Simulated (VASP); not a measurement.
# NiTe2 with r2SCAN: from relaxation to properties, part 2 of 7

Aim: relax NiTe2 with r2SCAN, compute its properties on that cell and hold them against experiment. The start is a cell from a database of measured crystal structures.

VASP 6.6.1, plane waves and PAW; the level of theory is named at each step.

So far. Step 2 (Magnetic order: ferromagnetic): The moments fall under 0.1 μB, and the mesh shows no gap.

The database entry behind the starting cell is an old determination (1938), so it need not match the best structure at ambient conditions.

**3. Magnetic order: antiferromagnetic, q = (0, 0, 1/2)**

This step: r2SCAN, spin-polarised from an antiferromagnetic start; plane waves and PAW (Ni, Te) (VASP 6.6.1).

System of this step: NiTe2. It takes space group P-3m1 (No. 164, trigonal). The conventional cell has a = 3.869 Å, b = 3.869 Å, c = 5.308 Å, α = 90.00°, β = 90.00°, γ = 120.00°. Ni has 6 Te at 2.60 Å nearest. Te has 3 Ni at 2.60 Å nearest. Farther neighbours and most contacts between anions are not listed.

Next, a pattern with opposite moments, which needs a doubled cell; q is given in the reciprocal vectors of the primitive cell.

INCAR

```
SYSTEM = NiTe2
PREC = Accurate
ENCUT = 400
EDIFF = 1E-06
NELM = 100
ISMEAR = 0
SIGMA = 0.05
LREAL = .FALSE.
ALGO = Normal
METAGGA = R2SCAN
LASPH = .TRUE.
NBANDS = 31
ISPIN = 2
MAGMOM = 1 -1 0 0 0 0
LMAXMIX = 4
LORBIT = 11
LWAVE = .FALSE.
LCHARG = .FALSE.
KPAR = 8
ISIF = 2
```

POSCAR

```
NiTe2
1.0
    3.8690000000      0.0000000000      0.0000000000
   -1.9345000000      3.3506522872      0.0000000000
    0.0000000000      0.0000000000     10.6160000000
Ni Te
2 4
Direct
    0.0000000000      0.0000000000      0.0000000000
    0.0000000000      0.0000000000      0.5000000000
    0.3333333333      0.6666666667      0.1250000000
    0.3333333333      0.6666666667      0.6250000000
    0.6666666667      0.3333333333      0.3750000000
    0.6666666667      0.3333333333      0.8750000000
```

KPOINTS

```
Automatic mesh
0
Gamma
7 7 2
0 0 0
```

The projector-augmented-wave data sets are Ni and Te (PBE family, release 64).

Run with:

```console
> mpirun -np 8 vasp_std
```

Log:

```text
[banner, memory and clock lines left out]
running    8 mpi-ranks, on    1 nodes
 distrk:  each k-point on    1 cores,    8 groups
 distr:  one band on    1 cores,    1 groups

 POSCAR found type information on POSCAR NiTe
 POSCAR found :  2 types and       6 ions
 [... a notice as in an earlier step ...]

 [... a notice as in an earlier step ...]

 LDA part: xc-table for (None), standard interpolation
 POSCAR, INCAR and KPOINTS ok, starting setup
 FFT: planning ... GRIDC
 FFT: planning ... GRID_SOFT
 FFT: planning ... GRID
 WAVECAR not read
 entering main loop
       N       E                     dE             d eps       ncg     rms          rms(c)
DAV:   1     0.152612315959E+03    0.15261E+03   -0.15364E+04  1984   0.111E+03
DAV:   2    -0.113021583264E+03   -0.26563E+03   -0.25376E+03  2096   0.270E+02
DAV:   3    -0.134283660273E+03   -0.21262E+02   -0.20365E+02  2426   0.876E+01
DAV:   4    -0.134929752474E+03   -0.64609E+00   -0.64468E+00  2363   0.157E+01
DAV:   5    -0.134950815072E+03   -0.21063E-01   -0.21060E-01  2806   0.302E+00    0.198E+01
DAV:   6    -0.136861517121E+03   -0.19107E+01   -0.70871E+01  2089   0.137E+02    0.321E+01
DAV:   7    -0.127463150993E+03    0.93984E+01   -0.14170E+01  2447   0.739E+01    0.112E+01
DAV:   8    -0.127307672479E+03    0.15548E+00   -0.82349E+00  2614   0.495E+01    0.897E+00
DAV:   9    -0.126935699302E+03    0.37197E+00   -0.19984E+00  2853   0.188E+01    0.253E+00
DAV:  10    -0.126958810011E+03   -0.23111E-01   -0.17762E-01  3102   0.441E+00    0.159E+00
DAV:  11    -0.126969952116E+03   -0.11142E-01   -0.17869E-02  2424   0.958E-01    0.919E-01
DAV:  12    -0.126973243643E+03   -0.32915E-02   -0.46829E-03  2805   0.838E-01    0.374E-01
DAV:  13    -0.126973446350E+03   -0.20271E-03   -0.17393E-03  2795   0.375E-01    0.161E-01
DAV:  14    -0.126973432842E+03    0.13508E-04   -0.18724E-04  3036   0.122E-01    0.803E-02
DAV:  15    -0.126973415441E+03    0.17401E-04   -0.38126E-05  2970   0.704E-02    0.408E-02
DAV:  16    -0.126973414640E+03    0.80098E-06   -0.10756E-05  2897   0.245E-02    0.246E-02
DAV:  17    -0.126973414594E+03    0.45923E-07   -0.13866E-06  1531   0.128E-02
   1 F= -.12697341E+03 E0= -.12697044E+03  d E =-.595383E-02  mag=    -0.0000
```

Run time: 40 s. Hardware: 8 MPI ranks of AMD EPYC 9R45, shared host; peak memory 2.4 GiB; 4.9 min of CPU time.

From OUTCAR (step 3):

```text
  LATTYP: Found a hexagonal cell.
 ALAT       =     3.8690000000
 C/A-ratio  =     2.7438614629

The static configuration has the point symmetry D_3d.

 Found     16 irreducible k-points:

   k-points           NKPTS =     16   k-points in BZ     NKDIM =     16   number of bands    NBANDS=     31

   dimension x,y,z NGX =    28 NGY =   28 NGZ =   70
   dimension x,y,z NGXF=    56 NGYF=   56 NGZF=  140

   ENCUT  =  400.0 eV  29.40 Ry    5.42 a.u.   6.31  6.31 17.31*2*pi/ulx,y,z

   NELECT =      44.0000    total number of electrons

 E-fermi :   7.8198

 spin component 1
 k-point     1 :       0.0000    0.0000    0.0000
  band No.  band energies     occupation
    ...
     15       6.0081      1.00000
     16       6.0688      1.00000
     17       7.0527      1.00000
     18       7.5499      1.00000
     19       7.5499      1.00000
     20       8.1310      0.00000
     21       8.1310      0.00000
     22       8.8046      0.00000
     23       8.8046      0.00000
     24       9.5548      0.00000
    ...

 k-point     2 :       0.1429    0.0000    0.0000
  band No.  band energies     occupation
    ...
     17       6.6520      1.00000
     18       6.6691      1.00000
     19       7.2677      1.00000
     20       7.3655      1.00000
     21       7.7353      0.99160
     22       8.2809      0.00000
     23       8.5769      0.00000
     24       9.0681      0.00000
     25       9.4349      0.00000
     26      10.0111      0.00000
    ...

 k-point     3 :       0.2857    0.0000    0.0000
  band No.  band energies     occupation
    ...
     18       6.3139      1.00000
     19       6.3188      1.00000
     20       6.7767      1.00000
     21       6.9728      1.00000
     22       7.3903      1.00000
     23       8.5211      0.00000
     24       8.5670      0.00000
     25       9.0490      0.00000
     26       9.8172      0.00000
     27      11.9958      0.00000
    ...

 k-point     4 :       0.4286    0.0000    0.0000
  band No.  band energies     occupation
    ...
     18       5.7656      1.00000
     19       5.8272      1.00000
     20       6.0301      1.00000
     21       6.1048      1.00000
     22       7.4693      1.00000
     23       8.0384      0.00000
     24       8.3255      0.00000
     25       8.9777      0.00000
     26       9.9067      0.00000
     27      11.5092      0.00000
    ...

  Total       -0.6692108     -0.6692108     -0.7059608     -0.0000000      0.0000000      0.0000000
  in kB       -7.7908441     -7.7908441     -8.2186822     -0.0000000      0.0000000      0.0000000
  external PRESSURE =      -7.9334568 kB  Pullay stress =       0.0000000 kB

  energy-cutoff  :      400.00
  volume of cell :      137.62
      direct lattice vectors                 reciprocal lattice vectors
     3.869000000  0.000000000  0.000000000     0.258464720  0.149224675  0.000000000
    -1.934500000  3.350652287  0.000000000     0.000000000  0.298449351  0.000000000
     0.000000000  0.000000000 10.616000000     0.000000000  0.000000000  0.094197438

 POSITION                                       TOTAL-FORCE (eV/Angst)
 -----------------------------------------------------------------------------------
      0.00000      0.00000      0.00000         0.000000     -0.000000      0.000000
      0.00000      0.00000      5.30800         0.000000     -0.000000      0.000000
     -0.00000      2.23377      1.32700         0.000000     -0.000000     -0.309795
     -0.00000      2.23377      6.63500         0.000000     -0.000000     -0.309795
      1.93450      1.11688      3.98100        -0.000000      0.000000      0.309795
      1.93450      1.11688      9.28900        -0.000000      0.000000      0.309795
 -----------------------------------------------------------------------------------
    total drift:                               -0.000000     -0.000000      0.000000

  FREE ENERGIE OF THE ION-ELECTRON SYSTEM (eV)
  ---------------------------------------------------
  free  energy   TOTEN  =      -126.9734145940 eV

  energy  without entropy=     -126.9674607648  energy(sigma->0) =     -126.97043768

 total charge
# of ion       s       p       d       tot
------------------------------------------
    1        0.439   0.507   8.380   9.325
    2        0.439   0.507   8.380   9.325
    3        1.406   1.901   0.060   3.367
    4        1.406   1.901   0.060   3.367
    5        1.406   1.901   0.060   3.367
    6        1.406   1.901   0.060   3.367
--------------------------------------------------
tot          6.503   8.620  16.997  32.120

 magnetization (x)
# of ion       s       p       d       tot
------------------------------------------
    1        0.000   0.000   0.000   0.000
    2       -0.000  -0.000  -0.000  -0.000
    3       -0.000  -0.000  -0.000  -0.000
    4        0.000   0.000   0.000   0.000
    5        0.000   0.000   0.000   0.000
    6       -0.000  -0.000  -0.000  -0.000
--------------------------------------------------
tot          0.000   0.000   0.000   0.000

[... 1 part as in an earlier step ...]

[... 6 further parts left out ...]
```

This step gave:

```
SCF cycles              : 17
electrons               : 44
bands                   : 31
irreducible k-points    : 16
free energy (TOTEN)     : -126.9734 eV
energy at zero smearing : -126.9704 eV
pressure                : -0.7933 GPa
```

The spin moment in the PAW sphere vanishes on all atoms.

Force by atom:

| atom | x (eV/Å) | y (eV/Å) | z (eV/Å) | size |
| --- | --- | --- | --- | --- |
| Ni1 | 0.000 | 0.000 | 0.000 | 0.000 |
| Ni2 | 0.000 | 0.000 | 0.000 | 0.000 |
| Te3 | 0.000 | 0.000 | -0.310 | 0.310 |
| Te4 | 0.000 | 0.000 | -0.310 | 0.310 |
| Te5 | 0.000 | 0.000 | 0.310 | 0.310 |
| Te6 | 0.000 | 0.000 | 0.310 | 0.310 |

The energy lies -0.1 meV an atom from the first pattern, a difference of sampling, since both runs hold the same state. The moments fall under 0.1 μB, and the mesh shows no gap.

**4. Magnetic order: antiferromagnetic, q = (1/2, 1/2, 1/2)**

Next, a pattern with opposite moments, which needs a doubled cell; q is given in the reciprocal vectors of the primitive cell.

INCAR is that of step 3.

POSCAR

```
NiTe2
1.0
    7.7380000000      0.0000000000      0.0000000000
    1.9345000000      3.3506522872      0.0000000000
    3.8690000000      0.0000000000      5.3080000000
Ni Te
2 4
Direct
    0.0000000000      0.0000000000      0.0000000000
    0.5000000000      0.0000000000      0.0000000000
    0.7083333333      0.6666666667      0.2500000000
    0.2083333333      0.6666666667      0.2500000000
    0.7916666667      0.3333333333      0.7500000000
    0.2916666667      0.3333333333      0.7500000000
```

KPOINTS

```
Automatic mesh
0
Gamma
7 7 7
0 0 0
```

Run with:

```console
> mpirun -np 8 vasp_std
```

Log:

```text
[... set-up lines as in an earlier step ...]
 entering main loop
       N       E                     dE             d eps       ncg     rms          rms(c)
DAV:   1     0.150756942340E+03    0.15076E+03   -0.15336E+04 12400   0.111E+03
DAV:   2    -0.113278882827E+03   -0.26404E+03   -0.25219E+03 13191   0.270E+02
DAV:   3    -0.134359959464E+03   -0.21081E+02   -0.20267E+02 15013   0.875E+01
DAV:   4    -0.135001521893E+03   -0.64156E+00   -0.63980E+00 14568   0.158E+01
DAV:   5    -0.135023278560E+03   -0.21757E-01   -0.21754E-01 17181   0.310E+00    0.198E+01
DAV:   6    -0.137423075767E+03   -0.23998E+01   -0.80713E+01 13234   0.143E+02    0.332E+01
DAV:   7    -0.127334639633E+03    0.10088E+02   -0.16122E+01 15428   0.786E+01    0.107E+01
DAV:   8    -0.127037180633E+03    0.29746E+00   -0.65880E+00 16741   0.405E+01    0.702E+00
DAV:   9    -0.126929888131E+03    0.10729E+00   -0.13610E+00 17228   0.131E+01    0.239E+00
DAV:  10    -0.126927741758E+03    0.21464E-02   -0.96105E-02 19324   0.330E+00    0.151E+00
DAV:  11    -0.126929964553E+03   -0.22228E-02   -0.11507E-02 16465   0.716E-01    0.737E-01
DAV:  12    -0.126930173558E+03   -0.20900E-03   -0.18420E-03 18396   0.565E-01    0.282E-01
DAV:  13    -0.126930197658E+03   -0.24101E-04   -0.49382E-04 18229   0.228E-01    0.121E-01
DAV:  14    -0.126930145892E+03    0.51766E-04   -0.25482E-04 18030   0.236E-01    0.301E-02
DAV:  15    -0.126930158188E+03   -0.12296E-04   -0.42916E-05 14472   0.514E-02    0.189E-02
DAV:  16    -0.126930158444E+03   -0.25549E-06   -0.57308E-06 13300   0.387E-02
   1 F= -.12693016E+03 E0= -.12692824E+03  d E =-.383409E-02  mag=    -0.0000
```

Run time: 3.7 min. Hardware: 8 MPI ranks; peak memory 4.8 GiB.

From OUTCAR (step 4):

```text
  LATTYP: Found a body centered orthorhombic cell.
 ALAT       =     3.8690000000
 B/A-ratio  =     1.7320508076
 C/A-ratio  =     2.7438614629

 Subroutine GETGRP returns: Found  4 space group operations
 (whereof  4 operations were pure point group operations)

The static configuration has the point symmetry C_2h.

 Found    100 irreducible k-points:

   k-points           NKPTS =    100   k-points in BZ     NKDIM =    100   number of bands    NBANDS=     31

   dimension x,y,z NGX =    50 NGY =   28 NGZ =   48
   dimension x,y,z NGXF=   100 NGYF=   56 NGZF=   96

   ENCUT  =  400.0 eV  29.40 Ry    5.42 a.u.  12.62  6.31 10.71*2*pi/ulx,y,z

   NELECT =      44.0000    total number of electrons

 E-fermi :   7.9148

 spin component 1
 k-point     1 :       0.0000    0.0000    0.0000
  band No.  band energies     occupation
    ...
     15       5.7229      1.00000
     16       5.7245      1.00000
     17       5.7712      1.00000
     18       6.0091      1.00000
     19       7.4487      1.00000
     20       8.1302      0.00000
     21       8.1310      0.00000
     22       8.3066      0.00000
     23       8.8038      0.00000
     24       8.8058      0.00000
    ...

 k-point     2 :       0.1429    0.0000    0.0000
  band No.  band energies     occupation
    ...
     17       5.9846      1.00000
     18       5.9891      1.00000
     19       7.1321      1.00000
     20       7.6666      1.00000
     21       7.6723      1.00000
     22       8.4426      0.00000
     23       8.5481      0.00000
     24       9.2207      0.00000
     25       9.2564      0.00000
     26      10.1267      0.00000
    ...

 k-point     3 :       0.1429    0.0000    0.1429
  band No.  band energies     occupation
    ...
     16       5.7716      1.00000
     17       5.9869      1.00000
     18       6.0208      1.00000
     19       7.4149      1.00000
     20       7.5742      1.00000
     21       7.9309      0.32419
     22       8.3622      0.00000
     23       8.8098      0.00000
     24       8.9071      0.00000
     25       8.9246      0.00000
    ...

 k-point     4 :       0.2857    0.0000   -0.0000
  band No.  band energies     occupation
    ...
     18       6.2019      1.00000
     19       6.5268      1.00000
     20       6.8649      1.00000
     21       7.0867      1.00000
     22       7.7212      1.00000
     23       8.8126      0.00000
     24       9.4911      0.00000
     25       9.6978      0.00000
     26       9.9434      0.00000
     27      12.6392      0.00000
    ...

  Total       -0.7088978     -0.7070111     -0.7388716      0.0016340      0.0339308     -0.0587660
  in kB       -8.2528741     -8.2309089     -8.6018238      0.0190224      0.3950167     -0.6841443
  external PRESSURE =      -8.3618689 kB  Pullay stress =       0.0000000 kB

  energy-cutoff  :      400.00
  volume of cell :      137.62
      direct lattice vectors                 reciprocal lattice vectors
     7.738000000  0.000000000  0.000000000     0.129232360 -0.074612338 -0.094197438
     1.934500000  3.350652287  0.000000000     0.000000000  0.298449351  0.000000000
     3.869000000  0.000000000  5.308000000     0.000000000  0.000000000  0.188394876

 POSITION                                       TOTAL-FORCE (eV/Angst)
 -----------------------------------------------------------------------------------
      0.00000      0.00000      0.00000         0.000000     -0.000000      0.000000
      3.86900      0.00000      0.00000         0.000000     -0.000000     -0.000000
      7.73800      2.23377      1.32700        -0.025526      0.014737     -0.281643
      3.86900      2.23377      1.32700        -0.025526      0.014737     -0.281643
      9.67250      1.11688      3.98100         0.025526     -0.014737      0.281643
      5.80350      1.11688      3.98100         0.025526     -0.014737      0.281643
 -----------------------------------------------------------------------------------
    total drift:                               -0.000000     -0.000000     -0.000000

  FREE ENERGIE OF THE ION-ELECTRON SYSTEM (eV)
  ---------------------------------------------------
  free  energy   TOTEN  =      -126.9301584436 eV

  energy  without entropy=     -126.9263243542  energy(sigma->0) =     -126.92824140

 total charge
# of ion       s       p       d       tot
------------------------------------------
    1        0.439   0.506   8.380   9.325
    2        0.439   0.506   8.380   9.325
    3        1.407   1.901   0.060   3.367
    4        1.407   1.901   0.060   3.367
    5        1.407   1.901   0.060   3.367
    6        1.407   1.901   0.060   3.367
--------------------------------------------------
tot          6.504   8.617  16.998  32.119

 magnetization (x)
# of ion       s       p       d       tot
------------------------------------------
    1       -0.000  -0.000  -0.000  -0.000
    2        0.000   0.000   0.000   0.000
    3        0.000   0.000  -0.000   0.000
    4       -0.000  -0.000   0.000  -0.000
    5       -0.000  -0.000   0.000  -0.000
    6        0.000   0.000  -0.000   0.000
--------------------------------------------------
tot          0.000   0.000   0.000   0.000

[... 6 further parts left out ...]
```

Numbers from this step:

* SCF cycles: 16
* irreducible k-points: 100
* symmetry operations: 4
* free energy (TOTEN): -126.9302 eV
* energy at zero smearing: -126.9282 eV
* Fermi energy: 7.915 eV
* pressure: -0.8362 GPa

Force by atom:

| atom | x (eV/Å) | y (eV/Å) | z (eV/Å) | size |
| --- | --- | --- | --- | --- |
| Ni1 | 0.000 | 0.000 | 0.000 | 0.000 |
| Ni2 | 0.000 | 0.000 | 0.000 | 0.000 |
| Te3 | -0.026 | 0.015 | -0.282 | 0.283 |
| Te4 | -0.026 | 0.015 | -0.282 | 0.283 |
| Te5 | 0.026 | -0.015 | 0.282 | 0.283 |
| Te6 | 0.026 | -0.015 | 0.282 | 0.283 |

The energy lies +7.0 meV an atom from the first pattern, a difference of sampling, since both runs hold the same state. The moments fall under 0.1 μB, and the mesh shows no gap.

[end of part 2 of 7]

[Lines on the potential files, build, host, timing and source positions are cut from VASP's logs without a mark.]

[Logs are printed without paths, hosts, clocks, repeated set-up lines and the standing remarks that a program may print on its own settings, such as how far it seeks lower states.]

[Hosts, paths, dates, database ids (printed as entryN), source tags and the programs' standing remarks are cut or masked in the printed files.]

[A measured line is paired with the nearest computed mode of its activity, which favours agreement.]

[In band tables of VASP the shares of atoms and orbitals are scaled to a sum of 1 inside the atoms' spheres.]
